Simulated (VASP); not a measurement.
VASP runs on TaAs (space group I4_1md) share one base input (PBE GGA, plane waves, VASP's PBE PAW potentials (set 64)) and change the settings named in each case.

File KPOINTS:
```
K-points
0
G
  8 8 8
0 0 0
```

File POSCAR:
```
TaAs
1
   -1.6959880000     1.6959880000     5.7799210000
    1.6959880000    -1.6959880000     5.7799210000
    1.6959880000     1.6959880000    -5.7799210000
Ta As
2 2
Direct
  0.4999700000   0.9999700000   0.5000000000
  0.7499700000   0.7499700000   0.0000000000
  0.0826300000   0.5826300000   0.5000000000
  0.3326300000   0.3326300000   0.0000000000
```

### INCAR
```
# general
SYSTEM   =  TaAs
PREC     =  Accurate
ENCUT    =  300   # plane-wave cut-off (eV)
LREAL    =  .FALSE.   # projection in real space or not
LASPH    =  .TRUE.

# electronic loop
EDIFF    =  1E-6
NELM     =  100   # most electronic steps
ALGO     =  Normal   # blocked Davidson
LMAXMIX  =  6   # l cut-off of mixed one-centre charges

# smearing
ISMEAR   =  0   # Gaussian
SIGMA    =  0.1   # width (eV)

# functional
GGA      =  PE   # PBE

# ions
ISIF     =  2   # forces and stress, cell fixed

# output
LWAVE    =  .FALSE.
LCHARG   =  .FALSE.
```

POTCAR, in this order: Ta_pv As (PBE.64 set). Program: vasp_std.

```json
[
 {"change": "base run", "E(σ→0) (eV/atom)": "-8.7357", "pressure (GPa)": "11.78", "largest force (eV/Å)": "0.052", "−TS (eV)": "-0.0047"},
 {"change": "GGA removed, POTCAR Ta_pv As (LDA.64 set)", "E(σ→0) (eV/atom)": "-9.7318", "pressure (GPa)": "1.83", "largest force (eV/Å)": "0.047", "−TS (eV)": "-0.0047"},
 {"change": "GGA_COMPAT = .FALSE., LNONCOLLINEAR = .TRUE., LSORBIT = .TRUE., MAGMOM = 0.0 0.0 0.0 0.0 0.0 0.0 0.0 0.0 0.0 0.0 0.0 0.0, program vasp_ncl", "E(σ→0) (eV/atom)": "-9.0963", "pressure (GPa)": "?", "largest force (eV/Å)": "?", "−TS (eV)": "?"},
 {"change": "KPOINTS 5×5×5 Γ-centred mesh", "E(σ→0) (eV/atom)": "-8.7268", "pressure (GPa)": "11.93", "largest force (eV/Å)": "0.047", "−TS (eV)": "-0.0015"}
]
```

Problem. Complete the blanks.

Solution. 
- GGA_COMPAT = .FALSE., LNONCOLLINEAR = .TRUE., LSORBIT = .TRUE., MAGMOM = 0.0 0.0 0.0 0.0 0.0 0.0 0.0 0.0 0.0 0.0 0.0 0.0, program vasp_ncl, pressure (GPa): 11.91
- GGA_COMPAT = .FALSE., LNONCOLLINEAR = .TRUE., LSORBIT = .TRUE., MAGMOM = 0.0 0.0 0.0 0.0 0.0 0.0 0.0 0.0 0.0 0.0 0.0 0.0, program vasp_ncl, largest force (eV/Å): 0.058
- GGA_COMPAT = .FALSE., LNONCOLLINEAR = .TRUE., LSORBIT = .TRUE., MAGMOM = 0.0 0.0 0.0 0.0 0.0 0.0 0.0 0.0 0.0 0.0 0.0 0.0, program vasp_ncl, −TS (eV): -0.0031

Energies of different potentials or functionals have different zeros.  Unless said otherwise, spin-orbit coupling is left out, though it shifts the bands of the heavy elements here. At 300 eV the pressure can carry a Pulay error. Between the 5×5×5 and 8×8×8 meshes, the pressure, force and −TS move about as much as with spin-orbit coupling or more, so its small effects on them aren't shown to be converged.

Left out are runs that ran out of time, are held back, or changed the cell or the kind of run, fixed moments of cells without a moment, rows past the twelfth, gaps on odd meshes, pressures of charged cells and columns that move by less than the noise.

The structure comes from a computed database's TaAs entry; how it stands against other phases isn't given here. The cell was not relaxed at this level, forces remain on its atoms, its lattice was scaled by up to 2.5 %.
